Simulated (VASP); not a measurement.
Level of theory: PBEsol GGA, VASP's PBE PAW potentials (set 64) (plane waves; VASP).

The input files of a VASP run:

### KPOINTS
```
k-points along high-symmetry lines
10
Line-mode
Reciprocal
  0.000000   0.000000   0.000000 ! GAMMA
 -0.346261   0.346261   0.000000 ! C

 -0.653739  -0.346261   0.000000 ! C_2
 -0.500000  -0.500000   0.000000 ! Y_2

 -0.500000  -0.500000   0.000000 ! Y_2
  0.000000   0.000000   0.000000 ! GAMMA

  0.000000   0.000000   0.000000 ! GAMMA
 -0.500000  -0.500000   0.500000 ! M_2

 -0.500000  -0.500000   0.500000 ! M_2
 -0.693593  -0.306407   0.500000 ! D

 -0.306407   0.306407   0.500000 ! D_2
  0.000000   0.000000   0.500000 ! A

  0.000000   0.000000   0.500000 ! A
  0.000000   0.000000   0.000000 ! GAMMA

 -0.500000   0.000000   0.500000 ! L_2
  0.000000   0.000000   0.000000 ! GAMMA

  0.000000   0.000000   0.000000 ! GAMMA
 -0.500000   0.000000   0.000000 ! V_2
```

### POSCAR
```
C
1
    2.1308995803    -1.2303559330    -0.0041118704
    2.1308995803     1.2303559330    -0.0041118704
   -1.3881437928     0.0000000000     3.5923562972
C
2
Direct
  0.8333307894   0.8333307894   0.9999942475
  0.1666692106   0.1666692106   0.0000057525
```

### INCAR
```
SYSTEM=C
PREC=Accurate; ENCUT=520; LREAL=.FALSE.
LASPH=.TRUE.; ICHARG=11
EDIFF=1E-7; NELM=100; ALGO=Normal
ISMEAR=0; SIGMA=0.05
GGA=PS
LWAVE=.FALSE.; LCHARG=.FALSE.; LORBIT=11
```

POTCAR, in this order: C (PBE.64 set). Program: vasp_std. Read from the step before: CHGCAR.

Output of the run:

### OSZICAR
```
       N       E                     dE             d eps       ncg     rms          rms(c)
DAV:   1     0.277118680061E+01    0.27712E+01   -0.41653E+03  1496   0.863E+02
DAV:   2    -0.167017703463E+02   -0.19473E+02   -0.17535E+02  2144   0.104E+02
DAV:   3    -0.169654306454E+02   -0.26366E+00   -0.26366E+00  1672   0.144E+01
DAV:   4    -0.169663161702E+02   -0.88552E-03   -0.88552E-03  2488   0.847E-01
DAV:   5    -0.169663182092E+02   -0.20390E-05   -0.20390E-05  1656   0.170E-02
DAV:   6    -0.169663182219E+02   -0.12714E-07   -0.12701E-07  2280   0.894E-04
   1 F= -.16966318E+02 E0= -.16966318E+02  d E =-.195434E-12
```

OUTCAR:
```
 val. band max:        3.8514362015   @ k =  -0.6506  -0.3494   0.5000

 cond. band min:       4.3194409529   @ k =  -0.6506  -0.3494   0.5000



 k-point     1 :       0.0000    0.0000    0.0000
  band No.  band energies     occupation
      1     -15.5467      2.00000
      2      -2.8825      2.00000
      3       1.0797      2.00000
      4       1.0808      2.00000
      5       7.6345      0.00000
      6      12.4178      0.00000
      7      12.4210      0.00000
      8      15.5436      0.00000

 k-point     2 :      -0.0385    0.0385    0.0000
  band No.  band energies     occupation
      1     -15.4406      2.00000
      2      -2.7598      2.00000
      3       0.6628      2.00000
      4       0.8484      2.00000
      5       7.7664      0.00000
      6      12.4912      0.00000
      7      12.8570      0.00000
      8      15.1688      0.00000

 k-point     3 :      -0.0769    0.0769    0.0000
  band No.  band energies     occupation
      1     -15.1232      2.00000
      2      -2.3938      2.00000
      3      -0.3914      2.00000
      4       0.1928      2.00000
      5       8.1632      0.00000
      6      12.7322      0.00000
      7      13.8581      0.00000
      8      14.1342      0.00000

 k-point     4 :      -0.1154    0.1154    0.0000
  band No.  band energies     occupation
      1     -14.5968      2.00000
      2      -1.7935      2.00000
      3      -1.7444      2.00000
      4      -0.7791      2.00000
      5       8.8262      0.00000
      6      12.6214      0.00000
      7      13.2131      0.00000
      8      14.8454      0.00000

 k-point     5 :      -0.1539    0.1539    0.0000
  band No.  band energies     occupation
      1     -13.8657      2.00000
      2      -3.1711      2.00000
      3      -1.9363      2.00000
      4      -0.9698      2.00000
      5       9.7527      0.00000
      6      10.9269      0.00000
      7      13.8888      0.00000
      8      15.5780      0.00000
...
```

The density is held fixed in this step, so its total energy and stress have no physical meaning.

The structure is a stacking of graphite (C2/m) from a computed database; how it stands against other phases isn't given here. It was relaxed first, with PBEsol and no dispersion correction, so the spacing of its layers isn't reliable.

Graphite is a semimetal. The gap between the printed band edges is an artefact of the coarse line sampling, whose k-points miss the band crossing near the corner of the layers' hexagonal zone.
